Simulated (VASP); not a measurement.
# Ga2SbAs (P3m1) in VASP: notebook, part 2 of 2

VASP 6.6.1. The steps go on from the part before.

### 3 Single point, PBE (hydrostatic strain +3.5%)

INCAR reads:

```
PREC = Accurate
ENCUT = 520
EDIFF = 1E-6
ISMEAR = -1
SIGMA = 0.02
LREAL = False
LASPH = True
NELM = 100
ALGO = Fast
ISIF = 2
LWAVE = False
LCHARG = False
GGA = PE
NBANDS = 26
```

KPOINTS reads:

```
regular mesh
0
Gamma
  12 12 4
```

POSCAR reads:

```
Ga2SbAs
1.0
    4.3104028774      0.0000000000      0.0000000000
   -2.1552014387      3.7329183924      0.0000000000
    0.0000000000      0.0000000000      7.1088495661
As Sb Ga
1 1 2
Direct
    0.6666666667      0.3333333333     -0.0021695751
    0.3333333333      0.6666666667      0.5005893979
    0.6666666667      0.3333333333      0.6396150546
    0.3333333333      0.6666666667      0.1119651226
```

Potentials or basis: VASP PAW PBE potentials, release 64 (As, Sb, Ga_d).

The run is started by

```bash
> cat potpaw_PBE.64/As/POTCAR potpaw_PBE.64/Sb/POTCAR potpaw_PBE.64/Ga_d/POTCAR > POTCAR
> mpirun -np 1 vasp_std > vasp.out
```

OUTCAR:

```text
PREC = Accurate
   ENCUT = 520
   EDIFF = 1E-6
   ISMEAR = -1
   LREAL = False
   LASPH = True
   NELM = 100
   ISIF = 2
   GGA = PE

 ion  position               nearest neighbor table
   1  0.667  0.333  0.998-   3 2.55   4 2.62   4 2.62   4 2.62
   2  0.333  0.667  0.501-   3 2.68   3 2.68   3 2.68   4 2.76
   3  0.667  0.333  0.640-   1 2.55   2 2.68   2 2.68   2 2.68
   4  0.333  0.667  0.112-   1 2.62   1 2.62   1 2.62   2 2.76

  LATTYP: Found a hexagonal cell.
 ALAT       =     4.3104028774
 C/A-ratio  =     1.6492308882

  Lattice vectors:

 A1 = (   4.3104028774,   0.0000000000,   0.0000000000)
 A2 = (  -2.1552014387,   3.7329183924,   0.0000000000)
 A3 = (   0.0000000000,   0.0000000000,   7.1088495661)

Analysis of symmetry for initial positions (statically):
=====================================================================
 Subroutine PRICEL returns:
 Original cell was already a primitive cell.

 Routine SETGRP: Setting up the symmetry group for a
 hexagonal supercell.

 Subroutine GETGRP returns: Found  6 space group operations
 (whereof  6 operations were pure point group operations)
 out of a pool of 24 trial point group operations.

The static configuration has the point symmetry C_3v.

Analysis of symmetry for dynamics (positions and initial velocities):
=====================================================================
 Subroutine PRICEL returns:
 Original cell was already a primitive cell.

 Routine SETGRP: Setting up the symmetry group for a
 hexagonal supercell.

 Subroutine GETGRP returns: Found  6 space group operations
 (whereof  6 operations were pure point group operations)
 out of a pool of 24 trial point group operations.

The dynamic configuration has the point symmetry C_3v.

 Subroutine INISYM returns: Found  6 space group operations
 (whereof  6 operations are pure point group operations),
 and found     1 'primitive' translations

----------------------------------------------------------------------------------------

                                     Primitive cell

  volume of cell :     114.3841

  direct lattice vectors                    reciprocal lattice vectors
     4.310402877  0.000000000  0.000000000     0.231996876  0.133943459  0.000000000
    -2.155201439  3.732918392  0.000000000     0.000000000  0.267886917  0.000000000
     0.000000000  0.000000000  7.108849566     0.000000000  0.000000000  0.140669737

  length of vectors
     4.310402877  4.310402877  7.108849566     0.267886917  0.267886917  0.140669737

  position of ions in fractional coordinates (direct lattice)
     0.666666667  0.333333333  0.997830425
     0.333333333  0.666666667  0.500589398
     0.666666667  0.333333333  0.639615055
     0.333333333  0.666666667  0.111965123

  ion indices of the primitive-cell ions
   primitive index   ion index
                 1           1
                 2           2
                 3           3
                 4           4

----------------------------------------------------------------------------------------

 KPOINTS: regular mesh

Automatic generation of k-mesh.
 Grid dimensions read from file:
 generate k-points for:   12   12    4

 Generating k-lattice:

  Cartesian coordinates                     Fractional coordinates (reciprocal lattice)
     0.019333073  0.011161955  0.000000000     0.083333333  0.000000000  0.000000000
     0.000000000  0.022323910  0.000000000     0.000000000  0.083333333  0.000000000
     0.000000000  0.000000000  0.035167434     0.000000000  0.000000000  0.250000000

  Length of vectors
     0.022323910  0.022323910  0.035167434

  Shift w.r.t. Gamma in fractional coordinates (k-lattice)
     0.000000000  0.000000000  0.000000000

 Subroutine IBZKPT returns following result:
 ===========================================

 Found     69 irreducible k-points:

 Following reciprocal coordinates:
            Coordinates               Weight
  0.000000  0.000000  0.000000      1.000000
  0.083333  0.000000  0.000000      6.000000
  0.166667  0.000000  0.000000      6.000000
  0.250000  0.000000  0.000000      6.000000
  0.333333  0.000000  0.000000      6.000000
  0.416667  0.000000  0.000000      6.000000
[... 16 lines left out ...]
  0.166667  0.000000  0.250000      6.000000
  0.000000  0.166667  0.250000      6.000000
 [... further k-points ...]
   k-points           NKPTS =     69   k-points in BZ     NKDIM =     69   number of bands    NBANDS=     26
   number of dos      NEDOS =    301   number of ions     NIONS =      4
   total plane-waves  NPLWV =  55296
   dimension x,y,z NGX =    32 NGY =   32 NGZ =   54
   dimension x,y,z NGXF=    64 NGYF=   64 NGZF=  108
   ions per type =               1   1   2
   NGX,Y,Z   is equivalent  to a cutoff of  12.34, 12.34, 12.63 a.u.
   NGXF,Y,Z  is equivalent  to a cutoff of  24.68, 24.68, 25.26 a.u.
 SYSTEM =  unknown system
   PREC   = accura    normal or accurate (medium, high low for compatibility)
   ISTART =      0    job   : 0-new  1-cont  2-samecut
   ICHARG =      2    charge: 1-file 2-atom 10-const
   ISPIN  =      1    spin polarized calculation?
   LNONCOLLINEAR =      F non collinear calculations
   LSORBIT =      F    spin-orbit coupling
   LASPH  =      T    aspherical Exc in radial PAW
   ENCUT  =  520.0 eV  38.22 Ry    6.18 a.u.   8.01  8.01 13.22*2*pi/ulx,y,z
   NELM   =    100;   NELMIN=  2; NELMDL= -5     # of ELM steps
   EDIFF  = 0.1E-05   stopping-criterion for ELM
   LREAL  =      F    real-space projection
   EDIFFG = 0.1E-04   stopping-criterion for IOM
   NSW    =      0    number of steps for IOM
   IBRION =     -1    ionic relax: 0-MD 1-quasi-New 2-CG
   NFREE  =      0    steps in history (QN), initial steepest desc. (CG)
   ISIF   =      2    stress and relaxation
   ISYM   =      2    0-nonsym 1-usesym 2-fastsym
   POTIM  = 0.5000    time-step for ionic-motion
   TEBEG  =    0.0;   TEEND  =   0.0 temperature during run
   PSTRESS=    0.0 pullay stress
   NELECT =      36.0000    total number of electrons
   NUPDOWN=      -1.0000    fix difference up-down
   EMIN   =  10.00;   EMAX   =-10.00  energy-range for DOS
   EFERMI =   0.00;   METHOD = LEGACY
   ISMEAR =    -1;   SIGMA  =   0.02  broadening in eV -4-tet -1-fermi 0-gaus
   EFERMI_NEDOS =   21; number of points for ismear=-14 and -15
   IALGO  =     68    algorithm
   IMIX   =      4    mixing-type and parameters
     AMIX     =   0.40;   BMIX     =  1.00
     AMIX_MAG =   1.60;   BMIX_MAG =  1.00
  volume/ion in A,a.u.               =      28.60       192.98
  Fermi-wavevector in a.u.,A,eV,Ry     =   1.113577  2.104356 16.871970  1.240055
  Thomas-Fermi vector in A             =   2.250164
   LORBIT       =      0    0 simple, 1 ext, 2 COOP (PROOUT), +10 PAW based schemes
   GGA     = PE    functional components
   LHFCALC =     F    Hartree Fock is set to
   AEXX    =    0.0000 exact exchange contribution
   IVDW    =     0    specifies the selected vdW correction
   LEPSILON=     F    determine dielectric tensor
   LRPA    =     F    only Hartree local field effects (RPA)
 non-spin polarized calculation
 RMM-DIIS sequential band-by-band and
  energy-cutoff  :      520.00
  volume of cell :      114.38
 maximum number of plane-waves:      3114
   NGX = 17   NGY = 17   NGZ = 27

 number of electron      36.0000005 magnetization

 Free energy of the ion-electron system (eV)
  ---------------------------------------------------
  ext. energy  EPLUGINS =         0.00000000
  ---------------------------------------------------
  free energy    TOTEN  =       -15.40108731 eV

  energy without entropy =      -15.40082910  energy(sigma->0) =      -15.40095820

 E-fermi :   3.6113     XC(G=0):  -8.8306

 val. band max:        3.5769478309   @ k =   0.0000   0.0000   0.2500
 cond. band min:       3.6773202432   @ k =   0.0000   0.0000   0.0000
 fundamental gap:      0.1003724123
 Fermi energy:         3.6113016166

 k-point     1 :       0.0000    0.0000    0.0000
  band No.  band energies     occupation
      1     -11.4828      2.00000
      2     -11.4595      2.00000
      3     -11.4595      2.00000
      4     -11.4270      2.00000
      5     -11.4270      2.00000
      6     -11.2472      2.00000
[... 685 lines left out ...]
     25       8.7531      0.00000
     26       9.8241      0.00000

 [... further k-points ...]

------------------------ aborting loop because EDIFF is reached ----------------------------------------

  FORCE on cell =-STRESS in cart. coord.  units (eV):
  Direction    XX          YY          ZZ          XY          YZ          ZX
  --------------------------------------------------------------------------------------
  -------------------------------------------------------------------------------------
  Total       -1.8744086     -1.8744086     -1.9531693     -0.0000000      0.0000000      0.0000000
  in kB      -26.2548277    -26.2548277    -27.3580272     -0.0000000      0.0000000      0.0000000
  external PRESSURE =     -26.6225609 kB  Pullay stress =       0.0000000 kB

 VOLUME and BASIS-vectors are now :
 -----------------------------------------------------------------------------
  energy-cutoff  :      520.00
  volume of cell :      114.38
      direct lattice vectors                 reciprocal lattice vectors
     4.310402877  0.000000000  0.000000000     0.231996876  0.133943459  0.000000000
    -2.155201439  3.732918392  0.000000000     0.000000000  0.267886917  0.000000000
     0.000000000  0.000000000  7.108849566     0.000000000  0.000000000  0.140669737

 POSITION                                       TOTAL-FORCE (eV/Angst)
 -----------------------------------------------------------------------------------
      2.15520      1.24431      7.09343         0.000000     -0.000000      0.046316
     -0.00000      2.48861      3.55861         0.000000     -0.000000     -0.042568
      2.15520      1.24431      4.54693        -0.000000      0.000000     -0.001537
     -0.00000      2.48861      0.79594        -0.000000     -0.000000     -0.002210
 -----------------------------------------------------------------------------------
    total drift:                               -0.000000     -0.000001      0.001317

  FREE ENERGIE OF THE ION-ELECTRON SYSTEM (eV)
  ---------------------------------------------------
  free  energy   TOTEN  =       -15.4010873079 eV

  energy  without entropy=      -15.4008291004  energy(sigma->0) =      -15.40095820
```

stdout:

```text
POSCAR found type information on POSCAR AsSbGa
 POSCAR found :  3 types and       4 ions
 scaLAPACK will be used
 LDA part: xc-table for (Slater+PW92), standard interpolation
 POSCAR, INCAR and KPOINTS ok, starting setup
 FFT: planning ... GRIDC
 FFT: planning ... GRID_SOFT
 FFT: planning ... GRID
 WAVECAR not read
 entering main loop
```

Wall time 1.9 min (1 thread of Intel Xeon Platinum 8488C (Sapphire Rapids), shared host); peak memory 0.37 GiB.

Results:

```
Free energy            : -15.4011 eV
Pressure               : -2.7 GPa
Largest force          : 0.046 eV/Å
Band gap on the k mesh : none (metal or under the smearing width)
```

Forces on the atoms (eV/Å):
```
As   0.000  0.000  0.046
Sb   0.000  0.000 -0.043
Ga   0.000  0.000 -0.002
Ga   0.000  0.000 -0.002
```

Stress tensor (GPa, compression positive):
```
-2.63  0.00  0.00
 0.00 -2.63  0.00
 0.00  0.00 -2.74
```

Spin-orbit coupling is left out, which matters for the levels of Sb.
